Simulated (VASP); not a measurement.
These are PBE GGA, VASP's PBE PAW potentials (set 64) (plane waves; VASP) values and carry that method's errors.

Input for VASP

### POSCAR
```
GaN
1.0
  0.0000000000   2.2598019770   2.2598019770
  2.2598019770   0.0000000000   2.2598019770
  2.2598019770   2.2598019770   0.0000000000
Ga N
1 1
Cartesian
  0.0000000000   0.0000000000   0.0000000000
  1.1299009885   1.1299009885   1.1299009885
```

### KPOINTS
```
Automatic mesh
0
Gamma
9 9 9
0 0 0
```

INCAR:
```
! general
SYSTEM  = GaN
PREC    = Accurate
ENCUT   = 520   ! plane-wave cut-off (eV)
LREAL   = F
LASPH   = T   ! aspherical one-centre terms

! electronic loop
EDIFF   = 1E-8   ! SCF stop (eV)
NELM    = 100
ALGO    = Normal
LMAXMIX = 4

! smearing
ISMEAR  = 0
SIGMA   = 0.05   ! width (eV)

! functional
GGA     = PE

! ions
IBRION  = 1   ! quasi-Newton
NSW     = 30
ISIF    = 2   ! forces and stress, cell fixed
EDIFFG  = -0.001

! output
LWAVE   = F
LCHARG  = F
```

POTCAR, in this order: Ga_d N (PBE.64 set). Program: vasp_std.

The resulting files:

**OSZICAR**
```
       N       E                     dE             d eps       ncg     rms          rms(c)
DAV:   1     0.939329819389E+02    0.93933E+02   -0.98327E+03   947   0.250E+03
DAV:   2    -0.629637867839E+01   -0.10023E+03   -0.94780E+02  1055   0.373E+02
DAV:   3    -0.139939309178E+02   -0.76976E+01   -0.76373E+01   990   0.920E+01
DAV:   4    -0.141338140866E+02   -0.13988E+00   -0.13974E+00  1152   0.132E+01
DAV:   5    -0.141356364307E+02   -0.18223E-02   -0.18223E-02   990   0.133E+00    0.769E+00
DAV:   6    -0.121457623803E+02    0.19899E+01   -0.60094E+00  1382   0.485E+01    0.267E+00
DAV:   7    -0.121571437809E+02   -0.11381E-01   -0.35417E-01   915   0.810E+00    0.177E+00
DAV:   8    -0.121534041195E+02    0.37397E-02   -0.71149E-02  1028   0.441E+00    0.811E-01
DAV:   9    -0.121480746908E+02    0.53294E-02   -0.22424E-02  1372   0.376E+00    0.193E-01
DAV:  10    -0.121484146674E+02   -0.33998E-03   -0.19711E-03  1076   0.741E-01    0.826E-02
DAV:  11    -0.121483236094E+02    0.91058E-04   -0.37967E-04  1349   0.362E-01    0.133E-02
DAV:  12    -0.121483298765E+02   -0.62671E-05   -0.34785E-05   975   0.774E-02    0.956E-03
DAV:  13    -0.121483296340E+02    0.24254E-06   -0.17709E-06  1083   0.127E-02    0.274E-03
DAV:  14    -0.121483295784E+02    0.55560E-07   -0.13900E-07  1025   0.342E-03    0.402E-04
DAV:  15    -0.121483295764E+02    0.20591E-08   -0.41300E-09   580   0.746E-04
   1 F= -.12148330E+02 E0= -.12148330E+02  d E =-.121483E+02
```

File OUTCAR:
```
------------------------ aborting loop because EDIFF is reached ----------------------------------------
  FORCE on cell =-STRESS in cart. coord.  units (eV):
  Direction    XX          YY          ZZ          XY          YZ          ZX
  --------------------------------------------------------------------------------------
  Total        0.5018377      0.5018377      0.5018377      0.0000000      0.0000000     -0.0000000
  in kB       34.8363559     34.8363559     34.8363559      0.0000000      0.0000000     -0.0000000
  external PRESSURE =      34.8363559 kB  Pullay stress =       0.0000000 kB
  volume of cell :       23.08
      direct lattice vectors                 reciprocal lattice vectors
     0.000000000  2.259801977  2.259801977    -0.221258325  0.221258325  0.221258325
     2.259801977  0.000000000  2.259801977     0.221258325 -0.221258325  0.221258325
     2.259801977  2.259801977  0.000000000     0.221258325  0.221258325 -0.221258325
  FREE ENERGIE OF THE ION-ELECTRON SYSTEM (eV)
  ---------------------------------------------------
  free  energy   TOTEN  =       -12.1483295764 eV

  energy  without entropy=      -12.1483295764  energy(sigma->0) =      -12.14832958

 reached required accuracy - stopping structural energy minimisation
```
(Selected blocks of OUTCAR.)

The compound is GaN in the zinc blende structure, a metastable form; wurtzite is the usual one. This cell is one point of a volume scan, at 0.98 of the reference volume. The start is the result of an earlier pass.
